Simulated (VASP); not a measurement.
# Tl2Ga (R-3m) in VASP: relaxation of the atoms with LDA

Aim: the relaxation of the atoms of Tl2Ga with LDA.

Program: VASP 6.6.1. These are calculated values, not measurements. Logs are shortened: lines on timing, memory, paths and dates and some standing lists are left out, and cuts for length are marked.

### Step 1. Starting point

It takes space group R-3m (No. 166, trigonal). The conventional cell has a = 4.543 Å, b = 4.543 Å, c = 9.526 Å, α = 90.00°, β = 90.00°, γ = 120.00°. Around Tl (site symmetry 3m) lie 1 Ga at 1.39 Å. Ga (site symmetry -3m) is surrounded by 2 Tl at 1.39 Å.

The cell was built by a generator and needn't be a form met in nature.

### Step 2. Relaxation of the atoms, LDA

File INCAR:

```
ALGO = Normal
EDIFF = 1E-6
EDIFFG = -0.02
ENCUT = 520
GGA = CA
IBRION = 2
ISIF = 2
ISMEAR = 1
LASPH = T
LCHARG = F
LREAL = F
LWAVE = F
NELM = 60
NSW = 40
PREC = Accurate
SIGMA = 0.1
```

File KPOINTS:

```
k-points
0
Gamma
  7 7 7
```

File POSCAR:

```
Tl2Ga
1.0
    2.2712950800      1.3113328200      3.1751935900
   -2.2712950800      1.3113328200      3.1751935900
    0.0000000000     -2.6226656500      3.1751935900
Tl Ga
2 1
Direct
    0.3543659200      0.3543659200      0.3543659200
    0.6456340800      0.6456340800      0.6456340800
    0.5000000000      0.5000000000      0.5000000000
```

Potentials or basis: VASP PAW LDA potentials, release 64 (Tl_d, Ga_d).

Started as:

```
cat potpaw_LDA.64/Tl_d/POTCAR potpaw_LDA.64/Ga_d/POTCAR > POTCAR
mpirun -np 1 vasp_std > vasp.out
```

OUTCAR:

```text
EDIFF = 1E-6
   EDIFFG = -0.02
   ENCUT = 520
   GGA = CA
   IBRION = 2
   ISIF = 2
   ISMEAR = 1
   LASPH = T
   LREAL = F
   NELM = 60
   NSW = 40
   PREC = Accurate

 ion  position               nearest neighbor table
   1  0.354  0.354  0.354-   3 1.39   2 2.65   2 2.65   2 2.65   2 2.77   3 3.17   3 3.17   3 3.17

   2  0.646  0.646  0.646-   3 1.39   1 2.65   1 2.65   1 2.65   1 2.77   3 3.17   3 3.17   3 3.17

   3  0.500  0.500  0.500-   1 1.39   2 1.39   1 3.17   2 3.17   1 3.17   1 3.17   2 3.17   2 3.17

 -----------------------------------------------------------------------------
|                                                                             |
|           W    W    AA    RRRRR   N    N  II  N    N   GGGG   !!!           |
|           W    W   A  A   R    R  NN   N  II  NN   N  G    G  !!!           |
|           W    W  A    A  R    R  N N  N  II  N N  N  G       !!!           |
|           W WW W  AAAAAA  RRRRR   N  N N  II  N  N N  G  GGG   !            |
|           WW  WW  A    A  R   R   N   NN  II  N   NN  G    G                |
|           W    W  A    A  R    R  N    N  II  N    N   GGGG   !!!           |
|                                                                             |
|     The distance between some ions is very small. Please check the          |
|     nearest-neighbor list in the OUTCAR file.                               |
|     I HOPE YOU KNOW WHAT YOU ARE DOING!                                     |
|                                                                             |
 -----------------------------------------------------------------------------

  LATTYP: Found a trigonal (rhomboedric) cell.
 ALAT       =     4.1182799127
 COS(alpha) =     0.3916613736

  Lattice vectors:

 A1 = (   2.2712950800,   1.3113328200,   3.1751935900)
 A2 = (  -2.2712950800,   1.3113328200,   3.1751935900)
 A3 = (   0.0000000000,  -2.6226656500,   3.1751935900)

Analysis of symmetry for initial positions (statically):
=====================================================================
 Subroutine PRICEL returns:
 Original cell was already a primitive cell.

 Routine SETGRP: Setting up the symmetry group for a
 trigonal (rhombohedral) supercell.

 Subroutine GETGRP returns: Found 12 space group operations
 (whereof 12 operations were pure point group operations)
 out of a pool of 12 trial point group operations.

The static configuration has the point symmetry D_3d.

Analysis of symmetry for dynamics (positions and initial velocities):
=====================================================================
 Subroutine PRICEL returns:
 Original cell was already a primitive cell.

 Routine SETGRP: Setting up the symmetry group for a
 trigonal (rhombohedral) supercell.

 Subroutine GETGRP returns: Found 12 space group operations
 (whereof 12 operations were pure point group operations)
 out of a pool of 12 trial point group operations.

The dynamic configuration has the point symmetry D_3d.

 Subroutine INISYM returns: Found 12 space group operations
 (whereof 12 operations are pure point group operations),
 and found     1 'primitive' translations

----------------------------------------------------------------------------------------

                                     Primitive cell

  volume of cell :      56.7424

  direct lattice vectors                    reciprocal lattice vectors
     2.271295080  1.311332820  3.175193590     0.220138724  0.127097152  0.104980476
    -2.271295080  1.311332820  3.175193590    -0.220138724  0.127097152  0.104980476
     0.000000000 -2.622665650  3.175193590     0.000000000 -0.254194303  0.104980475

  length of vectors
     4.118279913  4.118279913  4.118279913     0.275019352  0.275019352  0.275019352

  position of ions in fractional coordinates (direct lattice)
     0.354365920  0.354365920  0.354365920
     0.645634080  0.645634080  0.645634080
     0.500000000  0.500000000  0.500000000

  ion indices of the primitive-cell ions
   primitive index   ion index
                 1           1
                 2           2
                 3           3

----------------------------------------------------------------------------------------

 KPOINTS: k-points

Automatic generation of k-mesh.
 Grid dimensions read from file:
 generate k-points for:    7    7    7

 Generating k-lattice:

  Cartesian coordinates                     Fractional coordinates (reciprocal lattice)
     0.031448389  0.018156736  0.014997211     0.142857143  0.000000000 -0.000000000
    -0.031448389  0.018156736  0.014997211     0.000000000  0.142857143 -0.000000000
     0.000000000 -0.036313472  0.014997211    -0.000000000 -0.000000000  0.142857143

  Length of vectors
     0.039288479  0.039288479  0.039288479

  Shift w.r.t. Gamma in fractional coordinates (k-lattice)
     0.000000000  0.000000000  0.000000000

 Subroutine IBZKPT returns following result:
 ===========================================

 Found     44 irreducible k-points:

 Following reciprocal coordinates:
            Coordinates               Weight
  0.000000  0.000000  0.000000      1.000000
  0.142857  0.000000  0.000000      6.000000
  0.285714  0.000000  0.000000      6.000000
  0.428571  0.000000  0.000000      6.000000
  0.142857  0.142857  0.000000      6.000000
  0.285714  0.142857  0.000000     12.000000
[... 16 lines left out ...]
  0.285714  0.285714  0.142857      6.000000
  0.428571  0.285714  0.142857     12.000000
 [... further k-points ...]
   k-points           NKPTS =     44   k-points in BZ     NKDIM =     44   number of bands    NBANDS=     23
   number of dos      NEDOS =    301   number of ions     NIONS =      3
   total plane-waves  NPLWV =  32768
   dimension x,y,z NGX =    32 NGY =   32 NGZ =   32
   dimension x,y,z NGXF=    64 NGYF=   64 NGZF=   64
   ions per type =               2   1
   NGX,Y,Z   is equivalent  to a cutoff of  12.92, 12.92, 12.92 a.u.
   NGXF,Y,Z  is equivalent  to a cutoff of  25.84, 25.84, 25.84 a.u.
 SYSTEM =  unknown system
   PREC   = accura    normal or accurate (medium, high low for compatibility)
   ISTART =      0    job   : 0-new  1-cont  2-samecut
   ICHARG =      2    charge: 1-file 2-atom 10-const
   ISPIN  =      1    spin polarized calculation?
   LNONCOLLINEAR =      F non collinear calculations
   LSORBIT =      F    spin-orbit coupling
   LASPH  =      T    aspherical Exc in radial PAW
   ENCUT  =  520.0 eV  38.22 Ry    6.18 a.u.   7.66  7.66  7.66*2*pi/ulx,y,z
   NELM   =     60;   NELMIN=  2; NELMDL= -5     # of ELM steps
   EDIFF  = 0.1E-05   stopping-criterion for ELM
   LREAL  =      F    real-space projection
   EDIFFG = -.2E-01   stopping-criterion for IOM
   NSW    =     40    number of steps for IOM
   IBRION =      2    ionic relax: 0-MD 1-quasi-New 2-CG
   NFREE  =      1    steps in history (QN), initial steepest desc. (CG)
   ISIF   =      2    stress and relaxation
   ISYM   =      2    0-nonsym 1-usesym 2-fastsym
   POTIM  = 0.5000    time-step for ionic-motion
   TEBEG  =    0.0;   TEEND  =   0.0 temperature during run
   PSTRESS=    0.0 pullay stress
   NELECT =      39.0000    total number of electrons
   NUPDOWN=      -1.0000    fix difference up-down
   EMIN   =  10.00;   EMAX   =-10.00  energy-range for DOS
   EFERMI =   0.00;   METHOD = LEGACY
   ISMEAR =     1;   SIGMA  =   0.10  broadening in eV -4-tet -1-fermi 0-gaus
   EFERMI_NEDOS =   21; number of points for ismear=-14 and -15
   IALGO  =     38    algorithm
   IMIX   =      4    mixing-type and parameters
     AMIX     =   0.40;   BMIX     =  1.00
     AMIX_MAG =   1.60;   BMIX_MAG =  1.00
  volume/ion in A,a.u.               =      18.91       127.64
  Fermi-wavevector in a.u.,A,eV,Ry     =   1.444753  2.730188 28.399608  2.087312
  Thomas-Fermi vector in A             =   2.563013
   LORBIT       =      0    0 simple, 1 ext, 2 COOP (PROOUT), +10 PAW based schemes
   GGA     = CA    functional components
   LHFCALC =     F    Hartree Fock is set to
   AEXX    =    0.0000 exact exchange contribution
   IVDW    =     0    specifies the selected vdW correction
   LEPSILON=     F    determine dielectric tensor
   LRPA    =     F    only Hartree local field effects (RPA)
 conjugate gradient relaxation of ions
 non-spin polarized calculation
 Methfessel and Paxton  Order N= 1 SIGMA  =   0.10
  energy-cutoff  :      520.00
  volume of cell :       56.74
 maximum number of plane-waves:      1559
   NGX = 15   NGY = 15   NGZ = 15

--------------------------------------- Ionic step        1  -------------------------------------------

 number of electron      39.0000000 magnetization

 Free energy of the ion-electron system (eV)
  ---------------------------------------------------
  ext. energy  EPLUGINS =         0.00000000
  ---------------------------------------------------
  free energy    TOTEN  =        56.60463576 eV

  energy without entropy =       56.60477177  energy(sigma->0) =       56.60468110

------------------------ aborting loop because EDIFF is reached ----------------------------------------

  FORCE on cell =-STRESS in cart. coord.  units (eV):
  Direction    XX          YY          ZZ          XY          YZ          ZX
  --------------------------------------------------------------------------------------
  -------------------------------------------------------------------------------------
  Total       13.3619699     13.3619699    295.4510680      0.0000000     -0.0000003      0.0000000
  in kB      377.2881113    377.2881098   8342.3459357      0.0000000     -0.0000088      0.0000000
  external PRESSURE =    3032.3073856 kB  Pullay stress =       0.0000000 kB
[... 92 lines left out ...]
  FREE ENERGIE OF THE ION-ELECTRON SYSTEM (eV)
  ---------------------------------------------------
  free  energy   TOTEN  =        -6.0666456269 eV

  energy  without entropy=       -6.0648013267  energy(sigma->0) =       -6.06603086

 E-fermi :  10.0116     XC(G=0): -12.0405

 val. band max:        9.9928671698   @ k =   0.2857   0.1429   0.1429
 cond. band min:      10.1157481363   @ k =  -0.1429   0.2857   0.1429
 fundamental gap:      0.1228809665
 Fermi energy:        10.0116309342

 k-point     1 :       0.0000    0.0000    0.0000
  band No.  band energies     occupation
      1      -7.6923      2.00000
      2      -5.9700      2.00000
      3      -5.9700      2.00000
      4      -5.6123      2.00000
      5      -5.6123      2.00000
      6      -5.5576      2.00000
[... 613 lines left out ...]
     22      12.3538      0.00000
     23      13.9368      0.00000

 [... further k-points ...]

[... ionic steps 4 to 24 ...]

--------------------------------------- Ionic step       25  -------------------------------------------

 number of electron      39.0000009 magnetization

------------------------ aborting loop because EDIFF is reached ----------------------------------------
[... 69 lines left out ...]
--------------------------------------- Ionic step       27  -------------------------------------------

 number of electron      39.0000003 magnetization

 Free energy of the ion-electron system (eV)
  ---------------------------------------------------
  ext. energy  EPLUGINS =         0.00000000
  ---------------------------------------------------
  free energy    TOTEN  =        -7.58979866 eV

  energy without entropy =       -7.59165782  energy(sigma->0) =       -7.59041838

 E-fermi :   9.6390     XC(G=0): -12.1194

 val. band max:        9.5782919341   @ k =   0.2857   0.1429   0.0000
 cond. band min:       9.7151203382   @ k =   0.1429   0.1429   0.1429
 fundamental gap:      0.1368284041
 Fermi energy:         9.6389571740

 k-point     1 :       0.0000    0.0000    0.0000
  band No.  band energies     occupation
      1      -6.0792      2.00000
      2      -5.9906      2.00000
      3      -5.9906      2.00000
      4      -5.9673      2.00000
      5      -5.9673      2.00000
      6      -3.5588      2.00000
[... 645 lines left out ...]
  FREE ENERGIE OF THE ION-ELECTRON SYSTEM (eV)
  ---------------------------------------------------
  free  energy   TOTEN  =        -7.5897986612 eV

  energy  without entropy=       -7.5916578152  energy(sigma->0) =       -7.59041838

 reached required accuracy - stopping structural energy minimisation
```

Wall time 3.7 min (1 thread of Intel Xeon Platinum 8488C (Sapphire Rapids), shared host); peak memory 0.19 GiB.

Results:

```yaml
Free_energy: -7.5898 eV
Energy_gained_by_relaxing: 21398.1 meV/atom
Ionic_steps: 27
Pressure_after_relaxing: 31.6 GPa
Largest_force_after_relaxing: 0.019 eV/Å
Band_gap_on_the_k_mesh: none (metal or under the smearing width)
```

Forces on the atoms (eV/Å):
```
Tl   0.000  0.000 -0.019
Tl   0.000  0.000  0.019
Ga   0.000  0.000  0.000
```

Stress tensor (GPa, compression positive):
```
33.48  0.00  0.00
 0.00 33.48  0.00
 0.00  0.00 27.74
```

Step by step:
| step | energy change (eV) | largest force (eV/Å) | pressure (GPa) |
| --- | --- | --- | --- |
| 1 | 0.0000 | 101.9992 | 303.23 |
| 2 | -62.6710 | 0.0462 | 41.06 |
| 3 | -62.6713 | 0.0572 | 41.05 |
| 4 | -62.7151 | 0.2882 | 40.89 |
| 5 | -55.5132 | 33.0988 | 88.94 |
| 6 | -64.1860 | 0.3093 | 31.55 |
| 7 | -64.1944 | 0.0351 | 31.55 |
| 8 | -64.1894 | 0.2473 | 31.66 |
| 9 | -64.1894 | 0.2465 | 31.66 |
| 10 | -64.1894 | 0.2451 | 31.66 |
| 11 | -64.1894 | 0.2455 | 31.66 |
| 12 | -64.1894 | 0.2458 | 31.66 |
| 13 | -64.1894 | 0.2459 | 31.66 |
| 14 | -64.1894 | 0.2459 | 31.66 |
| 15 | -64.1894 | 0.2458 | 31.66 |
| 16 | -64.1894 | 0.2455 | 31.66 |
| 17 | -64.1894 | 0.2448 | 31.66 |
| 18 | -64.1894 | 0.2453 | 31.66 |
| 19 | -64.1895 | 0.2446 | 31.66 |
| 20 | -64.1895 | 0.2430 | 31.66 |
| 21 | -64.1896 | 0.2416 | 31.65 |
| 22 | -64.1897 | 0.2383 | 31.66 |
| 23 | -64.1900 | 0.2304 | 31.65 |
| 24 | -64.1905 | 0.2166 | 31.65 |
| 25 | -64.1915 | 0.1879 | 31.62 |
| 26 | -64.1930 | 0.1310 | 31.59 |
| 27 | -64.1944 | 0.0193 | 31.56 |

Final structure:
```
CELL_PARAMETERS angstrom
2.27130 1.31133 3.17519
-2.27130 1.31133 3.17519
0.00000 -2.62267 3.17519
ATOMIC_POSITIONS crystal
Tl 0.23088 0.23088 0.23088
Tl 0.76912 0.76912 0.76912
Ga 0.50000 0.50000 0.50000
```

Levels at points of the mesh, in eV from the Fermi level:
```csv
k point,band 17,band 18,band 19,band 20,band 21,band 22,band 23
"(0.00, 0.00, 0.00)",-1.21,-0.31,0.18,0.18,1.70,1.70,3.11
```

Caveat: the pressure on the cell as given is tens of GPa. Spin-orbit coupling is left out, which matters for the levels of Tl.

### Step 3. The reference run

An earlier run on the cell as given: functional PBE; potentials or basis VASP PAW PBE potentials, release 64 (Tl_d, Ga_d); cutoff 520 eV; k mesh 7 × 7 × 7; occupations fermi-dirac, width 0.05 eV; no spin polarisation.

* Pressure: 318.8 GPa
* Largest force: 105.670 eV/Å
* Band gap on the k mesh: none (metal or under the smearing width)
